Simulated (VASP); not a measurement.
# RPA total energies of ZnO (zincite), part 3 of 4

Aim: total energies of ZnO (zincite) from exact exchange and RPA correlation, beside cheaper functionals. The scan starts from a database cell, scaled to the smallest volume of the series. The cell is of the wurtzite type, one of the forms listed for this formula. Left out of this account: 4 further runs (empty bands, exx and self-consistent run: the chain at volume ratio 0.99 didn't finish; RPA: ended at its time limit). The start is a cell from a database of measured crystal structures.

VASP 6.6.1, plane waves and PAW; the level of theory is named at each step.

So far, gap on the k-mesh (eV): step 2 (orbitals, volume ratio 0.92, LDA) 0.884; step 7 (comparison: r2SCAN, volume ratio 0.92) 1.37.

## Step 8: Orbitals for comparison: HSE06, volume ratio 0.92

This step: LDA; plane waves and PAW (Zn_GW, O_GW) (VASP 6.6.1).

A hybrid converges faster from good orbitals, so a cheap LDA run writes WAVECAR first.

INCAR

```
SYSTEM = ZnO
PREC = Accurate
ENCUT = 460
EDIFF = 1E-05
NELM = 100
ISMEAR = 0
SIGMA = 0.05
LREAL = .FALSE.
ALGO = Normal
GGA = CA
NBANDS = 24
LORBIT = 11
LWAVE = .TRUE.
LCHARG = .FALSE.
KPAR = 4
```

POSCAR

```
ZnO
1.0
    3.1602406537      0.0000000000      0.0000000000
   -1.5801203269      2.7368486882      0.0000000000
    0.0000000000      0.0000000000      5.0630144059
Zn O
2 2
Direct
    0.6666666667      0.3333333333      0.0000000000
    0.3333333333      0.6666666667      0.5000000000
    0.3333333333      0.6666666667      0.8790100000
    0.6666666667      0.3333333333      0.3790100000
```

KPOINTS

```
Automatic mesh
0
Gamma
6 6 3
0 0 0
```

Potentials, in the order of the species: Zn_GW and O_GW (LDA family, release 64).

Started as:

```console
mpirun -np 4 vasp_std
```

The log of the run:

```text
[... set-up lines as in an earlier step ...]
 entering main loop
       N       E                     dE             d eps       ncg     rms          rms(c)
[... 11 cycles as in an earlier step ...]
DAV:  12    -0.212074227118E+02   -0.15295E-04   -0.14226E-04  1048   0.192E-01    0.127E-02
DAV:  13    -0.212074201455E+02    0.25663E-05   -0.31877E-06   600   0.905E-02
   1 F= -.21207420E+02 E0= -.21207420E+02  d E =-.716294E-16
 writing wavefunctions
```

It took 6.6 s on 4 MPI ranks of AMD EPYC 7R43, shared host; peak memory 0.42 GiB; 23 s of CPU time.

From OUTCAR (step 8):

```text
   NELECT =      36.0000    total number of electrons

 E-fermi :   4.0583

 k-point     1 :       0.0000    0.0000    0.0000
  band No.  band energies     occupation
    ...
     14       2.8656      2.00000
     15       2.8656      2.00000
     16       3.6867      2.00000
     17       3.7862      2.00000
     18       3.7862      2.00000
     19       4.6699      0.00000
     20       9.1919      0.00000
     21      12.1972      0.00000
     22      16.8598      0.00000
     23      16.8598      0.00000
    ...

  Total        0.9401843      0.9401843      1.5576297     -0.0000000     -0.0000000      0.0000000
  in kB       34.3988156     34.3988156     56.9894819     -0.0000000     -0.0000000      0.0000000
  external PRESSURE =      41.9290377 kB  Pullay stress =       0.0000000 kB

 POSITION                                       TOTAL-FORCE (eV/Angst)
 -----------------------------------------------------------------------------------
      1.58012      0.91228      0.00000        -0.000000      0.000000     -0.085293
     -0.00000      1.82457      2.53151        -0.000000      0.000000     -0.085293
     -0.00000      1.82457      4.45044         0.000000      0.000000      0.085293
      1.58012      0.91228      1.91893         0.000000      0.000000      0.085293
 -----------------------------------------------------------------------------------
    total drift:                                0.000000      0.000001     -0.001497

  FREE ENERGIE OF THE ION-ELECTRON SYSTEM (eV)
  ---------------------------------------------------
  free  energy   TOTEN  =       -21.2074201455 eV

  energy  without entropy=      -21.2074201455  energy(sigma->0) =      -21.20742015

[... 9 parts as in an earlier step ...]

[... 8 further parts left out ...]
```

Numbers from this step:

```yaml
free_energy_toten: -21.21 eV
fermi_energy: 4.058 eV
pressure: 4.193 GPa
gap_on_the_k_mesh: 0.8837 eV
least_direct_gap_on_the_k_mesh: 0.8837 eV
```

The run ends at a pressure of 4.19 GPa, with forces up to 0.085 eV/Å.

## Step 9: Comparison: HSE06, volume ratio 0.92

This step: HSE06; plane waves and PAW (Zn_GW, O_GW) (VASP 6.6.1).

For comparison the same cell is computed with HSE06.

INCAR

```
SYSTEM = ZnO
PREC = Accurate
ENCUT = 460
EDIFF = 1E-06
NELM = 100
ISMEAR = 0
SIGMA = 0.05
LREAL = .FALSE.
ALGO = Normal
LHFCALC = .TRUE.
AEXX = 0.25
GGA = PE
HFSCREEN = 0.2
LASPH = .TRUE.
NBANDS = 24
PRECFOCK = Fast
LWAVE = .FALSE.
LCHARG = .FALSE.
KPAR = 4
```

POSCAR is that of step 8.

KPOINTS is that of step 8.

The WAVECAR or CHGCAR of an earlier step is read.

Started as:

```console
mpirun -np 4 vasp_std
```

The log of the run:

```text
[banner, memory and clock lines left out]
running    4 mpi-ranks, on    1 nodes
 distrk:  each k-point on    1 cores,    4 groups
 distr:  one band on    1 cores,    1 groups

 POSCAR found type information on POSCAR ZnO
 POSCAR found :  2 types and       4 ions
 [... a notice as in an earlier step ...]

 LDA part: xc-table for (Slater+PW92), standard interpolation
 found WAVECAR, reading the header
 POSCAR, INCAR and KPOINTS ok, starting setup
 FFT: planning ... GRIDC
 FFT: planning ... GRID_SOFT
 FFT: planning ... GRID
 reading WAVECAR
 the WAVECAR file was read successfully
 initial charge from wavefunction
 entering main loop
       N       E                     dE             d eps       ncg     rms          rms(c)
DAV:   1    -0.228343799391E+02   -0.22834E+02   -0.28014E+00  1008   0.913E+01    0.240E+00
DAV:   2    -0.226935100789E+02    0.14087E+00   -0.70994E-01  1112   0.362E+01    0.815E-01
DAV:   3    -0.226913954015E+02    0.21147E-02   -0.85196E-02  1040   0.743E+00    0.416E-01
DAV:   4    -0.226918769483E+02   -0.48155E-03   -0.33165E-03  1112   0.119E+00    0.269E-01
DAV:   5    -0.226912179905E+02    0.65896E-03   -0.93815E-04   888   0.651E-01    0.136E-01
DAV:   6    -0.226911091960E+02    0.10879E-03   -0.20575E-04   960   0.217E-01    0.729E-02
DAV:   7    -0.226910660550E+02    0.43141E-04   -0.21863E-05  1120   0.963E-02    0.436E-02
DAV:   8    -0.226910510388E+02    0.15016E-04   -0.75701E-06   848   0.486E-02    0.269E-02
DAV:   9    -0.226910477335E+02    0.33053E-05   -0.94906E-06   808   0.412E-02    0.161E-02
DAV:  10    -0.226910468255E+02    0.90799E-06   -0.11729E-06   584   0.196E-02
   1 F= -.22691047E+02 E0= -.22691047E+02  d E =-.409492E-18
```

Wall time 10 min (4 MPI ranks); peak memory 0.91 GiB.

From OUTCAR (step 9):

```text
   NELECT =      36.0000    total number of electrons

  exchange ACFDT corr.  =         0.00000000  see jH, gK, PRB 81, 115126

 E-fermi :   3.1650

 k-point     1 :       0.0000    0.0000    0.0000
  band No.  band energies     occupation
    ...
     14       1.8958      2.00000
     15       1.8958      2.00000
     16       2.7831      2.00000
     17       2.8701      2.00000
     18       2.8701      2.00000
     19       5.5950      0.00000
     20      10.4919      0.00000
     21      13.6254      0.00000
     22      18.4018      0.00000
     23      18.4018      0.00000
    ...

 POSITION                                       TOTAL-FORCE (eV/Angst)
 -----------------------------------------------------------------------------------
      1.58012      0.91228      0.00000        -0.000000     -0.000000     -0.115530
     -0.00000      1.82457      2.53151         0.000000     -0.000000     -0.115530
     -0.00000      1.82457      4.45044         0.000000     -0.000000      0.115530
      1.58012      0.91228      1.91893        -0.000000      0.000000      0.115530
 -----------------------------------------------------------------------------------
    total drift:                                0.000001     -0.000001     -0.003132

  FREE ENERGIE OF THE ION-ELECTRON SYSTEM (eV)
  ---------------------------------------------------
  free  energy   TOTEN  =       -22.6910468255 eV

  energy  without entropy=      -22.6910468255  energy(sigma->0) =      -22.69104683

[... 9 parts as in an earlier step ...]

[... 7 further parts left out ...]
```

This step gave:

| Item | Value |
| --- | --- |
| free energy (TOTEN) | -22.69 eV |
| Fermi energy | 3.165 eV |
| gap on the k-mesh | 2.725 eV |
| least direct gap on the k-mesh | 2.725 eV |

Its energy is -5.6728 eV an atom, on a zero of its own.

## Step 10: Orbitals, volume ratio 0.96

This step: LDA; plane waves and PAW (Zn_GW, O_GW) (VASP 6.6.1).

The same chain follows at a volume ratio of 0.96.

INCAR

```
SYSTEM = ZnO
PREC = Accurate
ENCUT = 460
EDIFF = 1E-08
NELM = 100
ISMEAR = 0
SIGMA = 0.05
LREAL = .FALSE.
ALGO = Normal
GGA = CA
NBANDS = 24
LORBIT = 11
LWAVE = .TRUE.
LCHARG = .FALSE.
KPAR = 4
```

POSCAR

```
ZnO
1.0
    3.2053930491      0.0000000000      0.0000000000
   -1.6026965246      2.7759518096      0.0000000000
    0.0000000000      0.0000000000      5.1353529565
Zn O
2 2
Direct
    0.6666666667      0.3333333333      0.0000000000
    0.3333333333      0.6666666667      0.5000000000
    0.3333333333      0.6666666667      0.8790100000
    0.6666666667      0.3333333333      0.3790100000
```

KPOINTS is that of step 9.

Started as:

```console
mpirun -np 4 vasp_std
```

The log of the run:

```text
[... set-up lines as in an earlier step ...]
 entering main loop
       N       E                     dE             d eps       ncg     rms          rms(c)
DAV:   1     0.358422902310E+03    0.35842E+03   -0.15769E+04   760   0.329E+03
DAV:   2     0.410032213208E+02   -0.31742E+03   -0.29843E+03   792   0.553E+02
DAV:   3    -0.209003898209E+02   -0.61904E+02   -0.60354E+02   912   0.284E+02
DAV:   4    -0.242674156995E+02   -0.33670E+01   -0.33478E+01  1024   0.746E+01
[...]
DAV:  13    -0.212406620726E+02    0.25541E-05   -0.51530E-06  1216   0.885E-02    0.515E-03
DAV:  14    -0.212406618633E+02    0.20932E-06   -0.28757E-06  1304   0.317E-02    0.219E-04
DAV:  15    -0.212406618566E+02    0.66293E-08   -0.70342E-08   856   0.296E-03
   1 F= -.21240662E+02 E0= -.21240662E+02  d E =-.525842E-17
 writing wavefunctions
```

Elapsed: 6 s, on 4 MPI ranks; peak memory 0.44 GiB; 22 s of CPU time.

From OUTCAR (step 10):

```text
  Total       -1.0330333     -1.0330333     -0.4757070      0.0000000      0.0000000      0.0000000
  in kB      -36.2210786    -36.2210786    -16.6796378      0.0000000      0.0000000      0.0000000
  external PRESSURE =     -29.7072650 kB  Pullay stress =       0.0000000 kB

 POSITION                                       TOTAL-FORCE (eV/Angst)
 -----------------------------------------------------------------------------------
      1.60270      0.92532      0.00000         0.000000     -0.000000     -0.069086
     -0.00000      1.85063      2.56768        -0.000000      0.000000     -0.069086
     -0.00000      1.85063      4.51403        -0.000000      0.000000      0.069086
      1.60270      0.92532      1.94635         0.000000      0.000000      0.069086
 -----------------------------------------------------------------------------------
    total drift:                                0.000000      0.000000     -0.000811

  FREE ENERGIE OF THE ION-ELECTRON SYSTEM (eV)
  ---------------------------------------------------
  free  energy   TOTEN  =       -21.2406618566 eV

  energy  without entropy=      -21.2406618566  energy(sigma->0) =      -21.24066186

[... 1 part as in an earlier step ...]

[... 2 further parts left out ...]
[key lines of the parts left out:]
E-fermi :   3.5578
```

This step gave:

| Property | Result |
| --- | --- |
| free energy (TOTEN) | -21.24 eV |
| Fermi energy | 3.558 eV |
| pressure | -2.971 GPa |
| gap on the k-mesh | 0.8161 eV |
| least direct gap on the k-mesh | 0.8161 eV |

Between step 2 and this run (volume ratio 0.96) the value for the gap on the k-mesh moves from 0.884 eV to 0.816 eV.

## Step 11: Exact exchange, volume ratio 0.96

This step: Hartree-Fock energy on LDA orbitals; plane waves and PAW (Zn_GW, O_GW) (VASP 6.6.1).

Exact exchange at this point.

INCAR

```
SYSTEM = ZnO
PREC = Accurate
ENCUT = 460
ISMEAR = 0
SIGMA = 0.05
LREAL = .FALSE.
GGA = CA
NBANDS = 24
ALGO = Eigenval
NELM = 1
LHFCALC = .TRUE.
AEXX = 1
ALDAC = 0
AGGAC = 0
PRECFOCK = Normal
LWAVE = .FALSE.
LCHARG = .FALSE.
```

POSCAR is that of step 10.

KPOINTS is that of step 10.

The WAVECAR or CHGCAR of an earlier step is read.

Started as:

```console
mpirun -np 4 vasp_std
```

The log of the run:

```text
[... set-up lines as in an earlier step ...]
 entering main loop
       N       E                     dE             d eps       ncg     rms          rms(c)
EIG:   1    -0.362934745881E+02   -0.36293E+02    0.00000E+00     0   0.000E+00
   1 F= -.36293475E+02 E0= -.36293475E+02  d E =-.525842E-17
```

It took 2.6 min on 4 MPI ranks; peak memory 0.39 GiB; 10 min of CPU time.

OUTCAR, selected parts (step 11):

```text
 POSITION                                       TOTAL-FORCE (eV/Angst)
 -----------------------------------------------------------------------------------
      1.60270      0.92532      0.00000        -0.000000     -0.000000     -0.122819
     -0.00000      1.85063      2.56768         0.000000     -0.000000     -0.122819
     -0.00000      1.85063      4.51403        -0.000000      0.000000      0.122819
      1.60270      0.92532      1.94635         0.000000     -0.000000      0.122819
 -----------------------------------------------------------------------------------
    total drift:                                0.000000      0.000001     -0.277555

  FREE ENERGIE OF THE ION-ELECTRON SYSTEM (eV)
  ---------------------------------------------------
  free  energy   TOTEN  =       -36.2934745881 eV

  energy  without entropy=      -36.2934745881  energy(sigma->0) =      -36.29347459

[... 2 parts as in an earlier step ...]

[... 1 further part left out ...]
[key lines of the parts left out:]
E-fermi :   3.5578
```

Numbers from this step:

| Property | Result |
| --- | --- |
| free energy (TOTEN) | -36.29 eV |

The Hartree-Fock energy on these orbitals is -9.0734 eV an atom.

## Step 12: Empty bands, volume ratio 0.96

This step: LDA; plane waves and PAW (Zn_GW, O_GW) (VASP 6.6.1).

The empty bands are made again, for the run that follows.

INCAR

```
SYSTEM = ZnO
PREC = Accurate
ENCUT = 460
ISMEAR = 0
SIGMA = 0.05
LREAL = .FALSE.
GGA = CA
NBANDS = 1036
ALGO = Exact
NELM = 1
LWAVE = .TRUE.
LCHARG = .FALSE.
LOPTICS = .TRUE.
NEDOS = 1000
CSHIFT = 0.1
```

POSCAR is that of step 11.

KPOINTS is that of step 11.

Started as:

```console
mpirun -np 4 vasp_std
```

The log of the run:

```text
[banner, memory and clock lines left out]
running    4 mpi-ranks, on    1 nodes
[...]
LDA part: xc-table for (Slater(with rela. corr.)+CA(PZ))
 , standard interpolation
 found WAVECAR, reading the header
  number of bands has changed, file:    24 present:  1036
  trying to continue reading WAVECAR, but it might fail
 POSCAR, INCAR and KPOINTS ok, starting setup
[...]
reading WAVECAR
 random initialization beyond band           24
 the WAVECAR file was read successfully
 initial charge from wavefunction
 entering main loop
       N       E                     dE             d eps       ncg     rms          rms(c)
DIA:   1    -0.212406618522E+02   -0.21241E+02    0.00000E+00     0   0.000E+00
   1 F= -.21240662E+02 E0= -.21240662E+02  d E =-.167658E-27
 writing wavefunctions
 optical routines
 imaginary and real dielectric function
 recalculating local potential from charge density
 direction            1
 direction            2
 direction            3
```

Wall time 23 s (4 MPI ranks); peak memory 0.97 GiB.

From OUTCAR (step 12):

```text
  Total       -1.0313566     -1.0313566     -0.4739482      0.0000000      0.0000000      0.0000000
  in kB      -36.1622905    -36.1622905    -16.6179686      0.0000000      0.0000000      0.0000000
  external PRESSURE =     -29.6475165 kB  Pullay stress =       0.0000000 kB

 POSITION                                       TOTAL-FORCE (eV/Angst)
 -----------------------------------------------------------------------------------
      1.60270      0.92532      0.00000        -0.000000      0.000000     -0.069097
     -0.00000      1.85063      2.56768         0.000000     -0.000000     -0.069097
     -0.00000      1.85063      4.51403        -0.000000      0.000000      0.069097
      1.60270      0.92532      1.94635         0.000000     -0.000000      0.069097
 -----------------------------------------------------------------------------------
    total drift:                                0.000000      0.000000     -0.000785

  FREE ENERGIE OF THE ION-ELECTRON SYSTEM (eV)
  ---------------------------------------------------
  free  energy   TOTEN  =       -21.2406618522 eV

  energy  without entropy=      -21.2406618522  energy(sigma->0) =      -21.24066185

[... 1 part as in an earlier step ...]

[... 2 further parts left out ...]
[key lines of the parts left out:]
E-fermi :   3.6494
```

WAVECAR now holds 1036 bands for 36 electrons.

## Step 13: RPA correlation, volume ratio 0.96

This step: RPA correlation on LDA orbitals; plane waves and PAW (Zn_GW, O_GW) (VASP 6.6.1).

RPA correlation at this point.

INCAR

```
SYSTEM = ZnO
PREC = Accurate
ENCUT = 460
ISMEAR = 0
SIGMA = 0.05
LREAL = .FALSE.
GGA = CA
NBANDS = 1036
ALGO = ACFDT
ENCUTGW = 200
NOMEGA = 12
PRECFOCK = Fast
LWAVE = .FALSE.
LCHARG = .FALSE.
```

POSCAR is that of step 12.

KPOINTS is that of step 12.

Started as:

```console
mpirun -np 4 vasp_std
```

The log of the run:

```text
[banner, memory and clock lines left out]
running    4 mpi-ranks, on    1 nodes
[...]
LDA part: xc-table for (Slater(with rela. corr.)+CA(PZ))
 , standard interpolation
 found WAVECAR, reading the header
 POSCAR, INCAR and KPOINTS ok, starting setup
[...]
reading WAVECAR
 the WAVECAR file was read successfully
 initial charge from wavefunction
 available memory per node:    190.24 GB, setting MAXMEM to    194807

 The Fermi energy was updated, please check that it is located mid-gap
 values below the HOMO (VB) or above the LUMO (CB) will cause erroneous energies
 E-fermi :   3.6820

 the WAVEDER file was read successfully
 set NWRITE>2 for more details about minimax calculation
 number of imaginary grid points requested:      12
 number of distinct grids requested:  1
 quadrature errors minimized for energies in [ 0.816E+00, 0.469E+03 ]
 bosonic grid (T=0, re) determined with error: 0.3371E-06
 bosonic grid (re): 0.3371E-06
       0.2059       0.6772       1.3509       2.4513       4.3790
[...]
NQ=   8    0.0000    0.0000    0.3333,
|.........|.........|.........|.........
 performed     188168000 updates of chi_q(r,r)
 total number of BLAS operations     127499.81 Gflops
NQ=   9    0.1667    0.0000    0.3333,
|.........|.........|.........|.........
 performed     211689000 updates of chi_q(r,r)
 total number of BLAS operations     144661.56 Gflops
NQ=  10    0.3333    0.0000    0.3333,
|.........|.........|.........|.........
 performed     235210000 updates of chi_q(r,r)
 total number of BLAS operations     161036.96 Gflops
NQ=  11    0.5000    0.0000    0.3333,
|.........|.........|.........|.........
 performed     258731000 updates of chi_q(r,r)
 total number of BLAS operations     177747.10 Gflops
NQ=  12    0.1667    0.1667    0.3333,
|.........|.........|.........|.........
 performed     282252000 updates of chi_q(r,r)
 total number of BLAS operations     194122.49 Gflops
NQ=  13    0.3333    0.1667    0.3333,
|.........|.........|.........|.........
 performed     305773000 updates of chi_q(r,r)
 total number of BLAS operations     210387.06 Gflops
NQ=  14    0.3333    0.3333    0.3333,
|.........|.........|.........|.........
 performed     329294000 updates of chi_q(r,r)
 total number of BLAS operations     225994.53 Gflops
 entering main loop
```

The job ended after 47 min (4 MPI ranks; peak memory 2.7 GiB).

From OUTCAR (step 13):

```text
      cutoff energy     smooth cutoff   RPA   correlation   Hartree contr. to MP2
---------------------------------------------------------------------------------
            200.000           160.000      -35.7738573372      -60.4924122398
            190.476           152.381      -35.2152166187      -59.5425100241
            181.406           145.125      -34.6277975171      -58.5349568905
            172.768           138.214      -34.0080207742      -57.4637460952
            164.541           131.632      -33.3646803569      -56.3448525608
            156.705           125.364      -32.6935871181      -55.1714158613
            149.243           119.394      -32.0028579402      -53.9588047635
            142.136           113.709      -31.2911180381      -52.7058882767
  linear regression

[... 2 parts as in an earlier step ...]

[... 2 further parts left out ...]
[key lines of the parts left out:]
E-fermi :   3.6820
```

Extrapolated by the program to an infinite response cutoff, the correlation energy is -10.604 eV an atom, -0 meV against the point before. With exact exchange the total is -19.6777 eV an atom.

(Continued in part 4 of 4.)

[Lines on the potential files, build, host, timing and source positions are cut from VASP's logs without a mark.]

[Logs are printed without paths, hosts, clocks, repeated set-up lines and the standing remarks that a program may print on its own settings, such as how far it seeks lower states.]

[Hosts, paths, dates, database ids (printed as entryN), source tags and the programs' standing remarks are cut or masked in the printed files.]

[Pressures printed for these runs are not shown converged in the cutoff: they can be off by several GPa and have the wrong sign.]
